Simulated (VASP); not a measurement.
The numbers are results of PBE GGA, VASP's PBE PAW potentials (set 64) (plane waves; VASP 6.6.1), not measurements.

VASP ran on this input.

File POSCAR:
```
ZrC
1
    0.0000000000     2.2987910000     2.3369170000
    2.3725850000     0.0000000000     2.3369170000
    2.3725850000     2.2987910000     0.0000000000
Zr C
1 1
Direct
  0.0000000000   0.0000000000   0.0000000000
  0.4802910000   0.5197090000   0.5197090000
```

INCAR:
```
LREAL = .False.
SYSTEM = ZrC
NELM = 100
LASPH = .True.   # aspherical one-centre terms
ENCUT = 520   # plane-wave cut-off (eV)
ISIF = 2
LCHARG = .False.
ALGO = Normal   # blocked Davidson
EDIFF = 1E-6   # SCF stop (eV)
LMAXMIX = 4
GGA = PE   # PBE
PREC = Accurate
SIGMA = 0.1   # width (eV)
LWAVE = .False.
ISMEAR = 1   # Methfessel-Paxton
```

File KPOINTS:
```
K-points
0
Gamma
12 12 12
0 0 0
```

POTCAR, in this order: Zr_sv C (PBE.64 set). Program: vasp_std.

**Question.** What will the output report for the number of irreducible k-points (NKPTS), number of bands (NBANDS), largest plane-wave count, number of space-group operations, FFT grid (NGX, NGY, NGZ)?

**Answer.** 
```
Item                                          Result
--------------------------------------  ------------
number of irreducible k-points (NKPTS)           280
number of bands (NBANDS)                          12
largest plane-wave count                         700
number of space-group operations                   4
FFT grid (NGX, NGY, NGZ)                24 × 28 × 28
```

The compound is ZrC in a distorted rock salt structure: the cell is strained to face-centred orthorhombic, and the atoms are displaced from their ideal sites. Neither was relaxed.
